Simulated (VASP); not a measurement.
# CH₃Br: screened Coulomb integrals of an active space by constrained RPA: how much room the molecule needs

CH₃Br, molecule in box, 5 atoms in the cell. PBE, constrained RPA for the effective Coulomb interaction; PAW potentials C_GW, Br_GW, H_GW (PBE set).

Room added around the molecule (Å): 9; Target states: HOMO-1 to LUMO; Empty bands asked for: 395; Cutoff of the response function (eV): 80.

## Input

INCAR.step1:
```
SYSTEM = H3CBr
ENCUT = 420 ; PREC = Accurate
ISMEAR = -1 ; SIGMA = 0.02
LASPH = .TRUE. ; EDIFF = 1E-7
GGA = PE ; ALGO = Normal
NELM = 150 ; LWAVE = .TRUE.
LCHARG = .FALSE.
```

INCAR.step2, as INCAR.step1 but for:
```
- NELM = 150
+ NELM = 40
+ NELMIN = 12
+ NBANDS = 402
+ LOPTICS = .TRUE.
```

INCAR.step3:
```
SYSTEM = H3CBr
ENCUT = 420 ; PREC = Accurate
ISMEAR = -1 ; SIGMA = 0.02
LASPH = .TRUE. ; GGA = PE
ALGO = CRPA ; NBANDS = 408
ENCUTGW = 80 ; PRECFOCK = Fast
LOCALIZED_BASIS = BLOCH ; LWAVE = .FALSE.
LCHARG = .FALSE. ; NCRPA_BANDS = 6 7 8
NTARGET_STATES = 6 7 8
```

KPOINTS:
```
k-points
0
Gamma
  1 1 1
```

POSCAR:
```
H3CBr
1.0
   10.9100000000      0.0000000000      0.0000000000
    0.0000000000     11.1400000000      0.0000000000
    0.0000000000      0.0000000000     10.8100000000
C Br H
1 1 3
Direct
    0.4858524300      0.5196543900      0.5014801100
    0.5873556400      0.4040350100      0.4162257200
    0.5429376700      0.5959649900      0.5258001800
    0.4491888100      0.4767728900      0.5837742800
    0.4126443600      0.5463689400      0.4392321900
```

Commands (each step's output is kept before the next begins):
```
cat potpaw_PBE.64/C_GW/POTCAR potpaw_PBE.64/Br_GW/POTCAR potpaw_PBE.64/H_GW/POTCAR > POTCAR
cp INCAR.step1 INCAR
mpirun -np 8 vasp_std > vasp.out
cp INCAR.step2 INCAR
mpirun -np 8 vasp_std > vasp.out
cp INCAR.step3 INCAR
mpirun -np 8 vasp_std > vasp.out
```

## Result

- Screened Coulomb integral, mean over all pairs of target states (eV): 7.33
- Bare Coulomb integral, mean over all pairs (eV): 9.18

Target levels:

| Band | Energy (eV) | Occupation |
|---|---|---|
| 6 | -6.40 | 1.00 |
| 7 | -6.40 | 1.00 |
| 8 | -0.99 | 0.00 |

Screened density-density integrals (eV):

| Band | 6 | 7 | 8 |
|---|---|---|---|
| 6 | 8.92 | 7.92 | 6.48 |
| 7 | 7.92 | 8.92 | 6.48 |
| 8 | 6.48 | 6.48 | 6.41 |

Screened exchange integrals (eV):

| Band | 6 | 7 | 8 |
|---|---|---|---|
| 6 | 8.92 | 0.50 | 0.25 |
| 7 | 0.50 | 8.92 | 0.24 |
| 8 | 0.25 | 0.24 | 6.41 |

Bare density-density integrals (eV):

| Band | 6 | 7 | 8 |
|---|---|---|---|
| 6 | 11.67 | 10.43 | 7.70 |
| 7 | 10.43 | 11.68 | 7.70 |
| 8 | 7.70 | 7.70 | 7.60 |

Limits: bands 6 and 7 have equal energies, and equal levels are mixed arbitrarily, so single integrals with them aren't fixed.

VASP 6.6.1 took 151 s on 8 cores (Intel Xeon Platinum 8124M @ 3.00GHz (Skylake/Cascade Lake)), a shared host.
